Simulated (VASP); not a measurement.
Calculation: r2SCAN+rVV10, VASP's PBE PAW potentials (set 64) (plane waves; VASP 6.6.1).

The input files of a VASP run:

**INCAR**
```
ALGO = Normal
BPARAM = 11.95
CPARAM = 0.0093
EDIFF = 1E-6
EDIFFG = -0.02
ENCUT = 520
IBRION = 2
ISIF = 3
ISMEAR = 0
LASPH = .True.
LCHARG = .False.
LMAXMIX = 4
LMIXTAU = .True.
LREAL = .False.
LUSE_VDW = .True.
LWAVE = .False.
METAGGA = R2SCAN
NELM = 100
NSW = 60
PREC = Accurate
SIGMA = 0.05
SYSTEM = Mg3Sb2
```

### POSCAR
```
Mg3Sb2
1
    2.2879578769    -3.9628594488    -0.0000000000
    2.2879578769     3.9628594488     0.0000000000
    0.0000000000    -0.0000000000     7.1396533510
Mg Sb
3 2
Direct
  1.0000000000   0.0000000000   0.0000000000
  0.3333330000   0.6666670000   0.6338675359
  0.6666670000   0.3333330000   0.3661324641
  0.3333330000   0.6666670000   0.2244621898
  0.6666670000   0.3333330000   0.7755378102
```

KPOINTS:
```
Automatic mesh
0
Gamma
5 5 3
0 0 0
```

POTCAR, in this order: Mg Sb (PBE.64 set). Program: vasp_std.

What VASP printed:

OSZICAR:
```
       N       E                     dE             d eps       ncg     rms          rms(c)
DAV:   1    -0.323291758741E+01   -0.32329E+01   -0.54427E+03   288   0.105E+03
DAV:   2    -0.630410134149E+02   -0.59808E+02   -0.56002E+02   352   0.143E+02
DAV:   3    -0.671626649288E+02   -0.41217E+01   -0.38378E+01   380   0.385E+01
DAV:   4    -0.672389421092E+02   -0.76277E-01   -0.76214E-01   328   0.571E+00
DAV:   5    -0.672400671041E+02   -0.11250E-02   -0.11248E-02   368   0.858E-01    0.414E+00
DAV:   6    -0.660056502027E+02    0.12344E+01   -0.10021E+00   328   0.562E+00    0.301E+00
DAV:   7    -0.652000739154E+02    0.80558E+00   -0.42305E-01   320   0.486E+00    0.154E+00
DAV:   8    -0.654923574957E+02   -0.29228E+00   -0.71164E-01   308   0.574E+00    0.679E-01
DAV:   9    -0.654668312019E+02    0.25526E-01   -0.64691E-02   312   0.233E+00    0.422E-01
DAV:  10    -0.654594278614E+02    0.74033E-02   -0.27875E-02   324   0.107E+00    0.162E-01
DAV:  11    -0.654983459683E+02   -0.38918E-01   -0.57869E-02   296   0.236E+00    0.423E-02
DAV:  12    -0.654986108215E+02   -0.26485E-03   -0.15218E-03   348   0.279E-01    0.808E-02
DAV:  13    -0.654986247481E+02   -0.13927E-04   -0.18571E-05   400   0.383E-02    0.908E-02
DAV:  14    -0.654986047590E+02    0.19989E-04   -0.53053E-04   316   0.221E-01    0.590E-02
DAV:  15    -0.654986157286E+02   -0.10970E-04   -0.91863E-04   292   0.284E-01    0.292E-02
DAV:  16    -0.654988410149E+02   -0.22529E-03   -0.29613E-04   296   0.159E-01    0.183E-02
DAV:  17    -0.654988401504E+02    0.86452E-06   -0.63409E-06   332   0.223E-02
   1 F= -.65498840E+02 E0= -.65498840E+02  d E =-.654988E+02
       N       E                     dE             d eps       ncg     rms          rms(c)
DAV:   1    -0.655039834796E+02   -0.51425E-02   -0.78118E-02   320   0.168E+00    0.121E-01
DAV:   2    -0.655034313339E+02    0.55215E-03   -0.27586E-03   328   0.358E-01    0.754E-02
DAV:   3    -0.655030760265E+02    0.35531E-03   -0.12475E-03   348   0.212E-01    0.106E-02
DAV:   4    -0.655031043161E+02   -0.28290E-04   -0.11039E-04   312   0.948E-02    0.894E-03
DAV:   5    -0.655031047027E+02   -0.38658E-06   -0.10072E-05   316   0.345E-02    0.613E-03
DAV:   6    -0.655031072108E+02   -0.25081E-05   -0.15851E-05   308   0.390E-02    0.194E-03
DAV:   7    -0.655031084726E+02   -0.12619E-05   -0.45654E-06   312   0.229E-02    0.107E-03
DAV:   8    -0.655031096209E+02   -0.11483E-05   -0.31281E-07   148   0.718E-03    0.326E-04
DAV:   9    -0.655031085859E+02    0.10350E-05   -0.15520E-07   144   0.495E-03    0.108E-04
DAV:  10    -0.655031086874E+02   -0.10147E-06   -0.11148E-08   144   0.123E-03
   2 F= -.65503109E+02 E0= -.65503109E+02  d E =-.426854E-02
       N       E                     dE             d eps       ncg     rms          rms(c)
DAV:   1    -0.655053756425E+02   -0.22671E-02   -0.93929E-02   320   0.184E+00    0.131E-01
DAV:   2    -0.655047198239E+02    0.65582E-03   -0.33257E-03   328   0.392E-01    0.820E-02
DAV:   3    -0.655042967490E+02    0.42307E-03   -0.14533E-03   348   0.226E-01    0.108E-02
DAV:   4    -0.655043264738E+02   -0.29725E-04   -0.11036E-04   308   0.856E-02    0.894E-03
DAV:   5    -0.655043261342E+02    0.33955E-06   -0.79345E-06   308   0.286E-02
   3 F= -.65504326E+02 E0= -.65504326E+02  d E =-.548598E-02
       N       E                     dE             d eps       ncg     rms          rms(c)
DAV:   1    -0.655044152928E+02   -0.88819E-04   -0.31591E-03   320   0.341E-01    0.238E-02
DAV:   2    -0.655044001425E+02    0.15150E-04   -0.95615E-05   316   0.690E-02    0.150E-02
DAV:   3    -0.655043726360E+02    0.27506E-04   -0.73183E-05   344   0.602E-02    0.231E-03
DAV:   4    -0.655043774239E+02   -0.47879E-05   -0.32948E-05   308   0.561E-02    0.164E-03
DAV:   5    -0.655043820419E+02   -0.46180E-05   -0.14892E-06   196   0.128E-02    0.119E-03
DAV:   6    -0.655043807937E+02    0.12483E-05   -0.14941E-07   144   0.415E-03    0.538E-04
DAV:   7    -0.655043821996E+02   -0.14059E-05   -0.12610E-07   144   0.463E-03    0.189E-04
DAV:   8    -0.655043821816E+02    0.18011E-07   -0.33241E-08   144   0.198E-03
   4 F= -.65504382E+02 E0= -.65504382E+02  d E =-.554203E-02
       N       E                     dE             d eps       ncg     rms          rms(c)
DAV:   1    -0.655064069282E+02   -0.20247E-02   -0.53987E-02   296   0.142E+00    0.120E-01
DAV:   2    -0.655059261069E+02    0.48082E-03   -0.25734E-03   320   0.342E-01    0.838E-02
DAV:   3    -0.655056889804E+02    0.23713E-03   -0.76391E-04   320   0.146E-01    0.207E-02
DAV:   4    -0.655056754007E+02    0.13580E-04   -0.39928E-05   316   0.533E-02    0.108E-02
DAV:   5    -0.655056576909E+02    0.17710E-04   -0.18427E-05   312   0.479E-02    0.326E-03
DAV:   6    -0.655056648195E+02   -0.71287E-05   -0.13517E-05   292   0.420E-02    0.797E-04
DAV:   7    -0.655056660303E+02   -0.12107E-05   -0.57156E-07   148   0.898E-03    0.526E-04
DAV:   8    -0.655056660715E+02   -0.41231E-07   -0.14936E-07   144   0.480E-03
   5 F= -.65505666E+02 E0= -.65505666E+02  d E =-.128389E-02
       N       E                     dE             d eps       ncg     rms          rms(c)
DAV:   1    -0.655056837992E+02   -0.17769E-04   -0.58598E-04   296   0.148E-01    0.126E-02
DAV:   2    -0.655056778773E+02    0.59219E-05   -0.27744E-05   316   0.358E-02    0.857E-03
DAV:   3    -0.655056743531E+02    0.35242E-05   -0.83728E-06   320   0.153E-02    0.205E-03
DAV:   4    -0.655056734969E+02    0.85622E-06   -0.37652E-07   144   0.525E-03
   6 F= -.65505673E+02 E0= -.65505673E+02  d E =-.129132E-02
       N       E                     dE             d eps       ncg     rms          rms(c)
DAV:   1    -0.655059743319E+02   -0.29998E-03   -0.91842E-03   316   0.633E-01    0.275E-02
DAV:   2    -0.655059751432E+02   -0.81134E-06   -0.47240E-04   324   0.157E-01    0.169E-02
DAV:   3    -0.655059699064E+02    0.52368E-05   -0.60891E-05   352   0.599E-02    0.538E-03
DAV:   4    -0.655059705253E+02   -0.61882E-06   -0.12573E-05   324   0.262E-02    0.262E-03
DAV:   5    -0.655059708968E+02   -0.37158E-06   -0.23367E-06   232   0.124E-02
   7 F= -.65505971E+02 E0= -.65505971E+02  d E =-.297400E-03
```

### OUTCAR
```
------------------------ aborting loop because EDIFF is reached ----------------------------------------
  FORCE on cell =-STRESS in cart. coord.  units (eV):
  Direction    XX          YY          ZZ          XY          YZ          ZX
  --------------------------------------------------------------------------------------
  Total       -0.0051943     -0.0051943     -0.0410997      0.0000000      0.0000000     -0.0000000
  in kB       -0.0640633     -0.0640634     -0.5068955      0.0000000      0.0000000     -0.0000000
  external PRESSURE =      -0.2116741 kB  Pullay stress =       0.0000000 kB
  volume of cell :      129.91
      direct lattice vectors                 reciprocal lattice vectors
     2.278962101 -3.947278306  0.000000000     0.219398120 -0.126669558 -0.000000000
     2.278962101  3.947278306 -0.000000000     0.219398120  0.126669558 -0.000000000
     0.000000000  0.000000000  7.220471024    -0.000000000  0.000000000  0.138495120
 POSITION                                       TOTAL-FORCE (eV/Angst)
 -----------------------------------------------------------------------------------
      0.00000      0.00000      7.22047         0.000000     -0.000000     -0.000000
      2.27896      1.31576      4.57466        -0.000000     -0.000000     -0.007395
      2.27896     -1.31576      2.64581         0.000000      0.000000      0.007395
      2.27896      1.31576      1.64384         0.000000      0.000000      0.010246
      2.27896     -1.31576      5.57663        -0.000000     -0.000000     -0.010246
 -----------------------------------------------------------------------------------
    total drift:                                0.000000      0.000000      0.000000
  FREE ENERGIE OF THE ION-ELECTRON SYSTEM (eV)
  ---------------------------------------------------
  free  energy   TOTEN  =       -65.5059708968 eV

  energy  without entropy=      -65.5059708968  energy(sigma->0) =      -65.50597090

 reached required accuracy - stopping structural energy minimisation
```
(Selected blocks of OUTCAR.)

### CONTCAR
```
Mg3Sb2
   1.00000000000000
     2.2789621011678380   -3.9472783062680654    0.0000000000000000
     2.2789621011678380    3.9472783062680654   -0.0000000000000000
     0.0000000000000000    0.0000000000000000    7.2204710237046132
  Mg              Sb
     3     2
Direct
     0.0000000000000000    0.0000000000000000    1.0000000000000000
     0.3333330000000032    0.6666669999999968    0.6335677297806765
     0.6666669999999968    0.3333330000000032    0.3664322702193236
     0.3333330000000032    0.6666669999999968    0.2276640167634295
     0.6666669999999968    0.3333330000000032    0.7723359832365706
```

The compound is Mg3Sb2 in the a-la2o3 structure. This run relaxes it. Symmetry was kept, so distortions that lower it aren't found. The start is the result of an earlier pass.
